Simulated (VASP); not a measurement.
All values below come from PBE GGA with D4 dispersion, VASP's PBE PAW potentials (set 64) (plane waves; VASP 6.6.1).

VASP input:

INCAR:
```
! general
SYSTEM =TlBr
PREC   =Accurate
ENCUT  =520
LREAL  =.FALSE.   ! projection in real space or not
LASPH  =.TRUE.

! electronic loop
EDIFF  =1E-7   ! SCF stop (eV)
NELM   =100   ! most electronic steps
ALGO   =Normal
LMAXMIX=4

! smearing
ISMEAR =0
SIGMA  =0.05

! functional
GGA    =PE   ! PBE
IVDW   =13   ! D4

! ions
ISIF   =2

! output
LWAVE  =.FALSE.
LCHARG =.FALSE.
```

### KPOINTS
```
Automatic mesh
0
Gamma
7 7 7
0 0 0
```

### POSCAR
```
TlBr
1
    4.0018768932     0.0000000000     0.0000000000
    0.0000000000     4.0018768932     0.0000000000
    0.0000000000     0.0000000000     4.0018768932
Tl Br
1 1
Direct
  0.0000000000   0.0000000000   0.0000000000
  0.5000000000   0.5000000000   0.5000000000
```

POTCAR, in this order: Tl_d Br (PBE.64 set). Program: vasp_std.

Question: Estimate the energy per atom (σ→0), dispersion energy.

Answer: 
| Property | Result |
|---|---|
| energy per atom (σ→0) | -3.110 eV/atom |
| dispersion energy | -0.680 eV |

OSZICAR:
```
...
DAV:   7    -0.553865253703E+01    0.25948E-01   -0.15177E-01   590   0.190E+00    0.859E-01
DAV:   8    -0.553955935517E+01   -0.90682E-03   -0.18829E-02   596   0.101E+00    0.141E-01
DAV:   9    -0.553928348195E+01    0.27587E-03   -0.16719E-03   668   0.246E-01    0.757E-02
DAV:  10    -0.553942835120E+01   -0.14487E-03   -0.39334E-04   584   0.114E-01    0.229E-02
DAV:  11    -0.553942248892E+01    0.58623E-05   -0.56740E-05   614   0.549E-02    0.583E-03
DAV:  12    -0.553942331013E+01   -0.82122E-06   -0.41675E-06   608   0.136E-02    0.192E-03
DAV:  13    -0.553942336951E+01   -0.59380E-07   -0.23334E-07   672   0.339E-03
   1 F= -.62192058E+01 E0= -.62192058E+01  d E =-.379184E-15
```

The compound is TlBr in the CsCl type structure. It was relaxed first.
